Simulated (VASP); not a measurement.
Here is the system:

```
CELL_PARAMETERS angstrom
     -1.89872     1.89872     4.78733
      1.89872    -1.89872     4.78733
      1.89872     1.89872    -4.78733
ATOMIC_POSITIONS crystal
  Ti 0.75000 0.25000 0.50000
  Ti 0.00000 0.00000 0.00000
  O  0.54180 0.04180 0.50000
  O  0.79180 0.79180 0.00000
  O  0.20820 0.20820 0.00000
  O  0.95820 0.45820 0.50000
```

Level of theory: rev-vdW-DF2, VASP's PBE PAW potentials (set 64) (plane waves; VASP). Settings: 520 eV cut-off, 9×9×9 Γ-centred mesh, tetrahedra with Blöchl corrections, potentials Ti_sv O.

**Question.** Tabulate the total density of states (states/eV per cell) against energy (eV; zero at the valence-band maximum or, without a gap, the Fermi level), up to just above the conduction-band edge. Only four empty bands were computed, too few for the density of states higher up.

**Answer.** 
```
E (eV) | DOS (states/eV)
    -9.94 |  0.00
    -9.73 |  0.00
    -9.52 |  0.00
    -9.31 |  0.00
    -9.21 |  0.00
    -9.00 |  0.00
    -8.79 |  0.00
    -8.58 |  0.00
    -8.38 |  0.00
    -8.17 |  0.00
    -7.96 |  0.00
    -7.75 |  0.00
    -7.65 |  0.00
    -7.44 |  0.00
    -7.23 |  0.00
    -7.02 |  0.00
    -6.82 |  0.00
    -6.61 |  0.00
    -6.40 |  0.00
    -6.19 |  0.00
    -6.09 |  0.00
    -5.88 |  0.00
    -5.67 |  0.00
    -5.46 |  0.00
    -5.25 |  0.00
    -5.05 |  0.00
    -4.84 |  0.00
    -4.63 | ######## 4.02
    -4.53 | ################### 9.51
    -4.32 | ####### 3.42
    -4.11 | ########## 4.73
    -3.90 | ############### 7.48
    -3.69 | ################# 8.59
    -3.49 | ############## 6.85
    -3.28 | ###### 3.14
    -3.07 | ########## 4.92
    -2.97 | ######## 4.08
    -2.76 | ######## 3.98
    -2.55 | ######### 4.28
    -2.34 | ########## 4.82
    -2.13 | ############## 6.84
    -1.93 | ########### 5.26
    -1.72 | ####### 3.72
    -1.51 | ######### 4.31
    -1.40 | ######### 4.43
    -1.20 | ######### 4.23
    -0.99 | ############# 6.53
    -0.78 | ############ 5.86
    -0.57 | ############# 6.23
    -0.36 | ########### 5.35
    -0.16 | #### 2.15
     0.05 |  0.09
     0.16 |  0.00
     0.36 |  0.00
     0.57 |  0.00
     0.78 |  0.00
     0.99 |  0.00
     1.20 |  0.00
     1.40 |  0.00
     1.61 |  0.00
     1.72 |  0.00
     1.92 |  0.00
     2.13 |  0.05
     2.34 | # 0.34
     2.55 | ## 0.76
```
Within 2 eV below the valence-band maximum the largest weight inside VASP's projection spheres is O p.

The compound is TiO2 in the anatase structure, one of several forms; rutile is the usual stable one. It was relaxed first.
